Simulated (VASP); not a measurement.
```
CELL_PARAMETERS angstrom
      4.61320     0.00000     0.00000
      0.00000     4.61320     0.00000
      0.00000     0.00000    34.69743
ATOMIC_POSITIONS crystal
  Na 0.00000 0.50000 0.26836
  Na 0.50000 0.00000 0.35735
  Na 0.00000 0.50000 0.45326
  Na 0.50000 0.00000 0.54674
  Na 0.00000 0.50000 0.64265
  Na 0.50000 0.00000 0.73164
  I  0.00000 0.50000 0.35976
  I  0.50000 0.00000 0.26236
  I  0.00000 0.50000 0.54720
  I  0.50000 0.00000 0.45280
  I  0.00000 0.50000 0.73764
  I  0.50000 0.00000 0.64024
```

Computed with PBE GGA, VASP's PBE PAW potentials (set 64) (plane waves; VASP). Settings: PREC = Normal, 400 eV cut-off, 5×5×1 Γ-centred mesh, Gaussian smearing of 0.050 eV, potentials Na_pv I.

Unless said otherwise, spin-orbit coupling is left out, though it shifts the bands of the heavy elements here.

Problem. Predict the energy per atom (σ→0), band gap (on the k-mesh) with the smallest direct gap where there is one.

Solution. 
```
Quantity                                     Result
-----------------------------------  --------------
band gap (on the k-mesh)                    3.64 eV
smallest direct gap (on the k-mesh)         3.64 eV
energy per atom (σ→0)                -2.674 eV/atom
```

The absolute energy has meaning only against runs of the same code, potentials and settings.

The cell is a thin slab with vacuum, built from NaI (rock salt): (100) face.
